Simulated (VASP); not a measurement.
Crystal: Si3P4.

```xyz
14
Lattice="6.9200 0.0000 0.0000 0.0000 6.0100 0.0000 0.0000 0.0000 5.7500" Properties=species:S:1:pos:R:3 pbc="T T T"
Si    0.0000    0.9015    2.8865
Si    1.7473    4.0507    2.9497
Si    5.1727    4.0507    2.9497
Si    3.4600    5.1085    0.0115
Si    1.7127    1.9593    0.0747
Si    5.2073    1.9593    0.0747
P     0.0000    4.9582    2.0700
P     3.4600    5.1506    2.2828
P     5.1554    2.0194    2.2540
P     1.7646    2.0194    2.2540
P     3.4600    1.0517    4.9450
P     0.0000    0.8594    5.1578
P     5.2246    3.9906    5.1290
P     1.6954    3.9906    5.1290
```

The cell was built by a generator and needn't be a form met in nature.

```yaml
Program: VASP 6.6.1
Task: relaxation of cell and atoms
Functional: PBE
Potentials_or_basis: VASP PAW PBE potentials, release 64 (Si, P)
Cutoff: 520 eV
k_mesh: 2 × 3 × 3
Occupations: gaussian, width 0.15 eV
Spin: no spin polarisation
```

At the start: pressure 17.0 GPa; volume 17.08 Å³/atom.

Problem. How do energy, volume and symmetry change on relaxing?

Solution. Over 14 steps the energy falls by 164.2 meV/atom and the volume is 19.47 Å³/atom (+14.0 %); space group Pmn2_1 (No. 31, to 0.05 Å).

Step by step:
| step | energy change (eV) | largest force (eV/Å) | pressure (GPa) | volume (Å³) |
| --- | --- | --- | --- | --- |
| 1 | 0.0000 | 1.7835 | 17.00 | 239.14 |
| 2 | -0.8851 | 1.2558 | -8.26 | 307.47 |
| 3 | -2.0184 | 0.5998 | -0.60 | 274.19 |
| 4 | -2.0192 | 0.6073 | -0.36 | 273.46 |
| 5 | -2.1352 | 0.4922 | -0.42 | 273.41 |
| 6 | -2.1786 | 0.5613 | -0.43 | 273.33 |
| 7 | -2.2480 | 0.3352 | -0.22 | 272.20 |
| 8 | -2.2738 | 0.2358 | 0.01 | 271.11 |
| 9 | -2.2742 | 0.2467 | 0.04 | 270.98 |
| 10 | -2.2829 | 0.1503 | 0.07 | 271.07 |
| 11 | -2.2882 | 0.1365 | 0.12 | 271.21 |
| 12 | -2.2928 | 0.0871 | 0.05 | 271.72 |
| 13 | -2.2953 | 0.1007 | -0.07 | 272.48 |
| 14 | -2.2983 | 0.0671 | -0.03 | 272.64 |

Final structure:
```yaml
crystal:
  lattice:
    - [7.27570, 0.00000, 0.00000]
    - [0.00000, 6.25405, 0.00000]
    - [0.00000, 0.00000, 5.99185]
  atoms:
    - { symbol: Si, position: [0.00000, 0.17536, 0.50954] }
    - { symbol: Si, position: [0.24887, 0.66376, 0.51045] }
    - { symbol: Si, position: [0.75113, 0.66376, 0.51045] }
    - { symbol: Si, position: [0.50000, 0.82464, 0.00954] }
    - { symbol: Si, position: [0.25113, 0.33624, 0.01045] }
    - { symbol: Si, position: [0.74887, 0.33624, 0.01045] }
    - { symbol: P, position: [0.00000, 0.83921, 0.36193] }
    - { symbol: P, position: [0.50000, 0.85103, 0.39105] }
    - { symbol: P, position: [0.73227, 0.32113, 0.39280] }
    - { symbol: P, position: [0.26773, 0.32113, 0.39280] }
    - { symbol: P, position: [0.50000, 0.16079, 0.86193] }
    - { symbol: P, position: [0.00000, 0.14897, 0.89105] }
    - { symbol: P, position: [0.76773, 0.67887, 0.89280] }
    - { symbol: P, position: [0.23227, 0.67887, 0.89280] }
```

Caveat: the k mesh is coarse (spacing up to 0.45 Å⁻¹), so the values aren't converged.

The PBE cell relaxation behind this (14 atoms in its input) took 35 s of wall time on 4 MPI ranks of Intel Xeon 6975P-C (Granite Rapids). The command was `mpirun -np 4 vasp_std > vasp.out`. The host was shared with other jobs, which can slow a run.
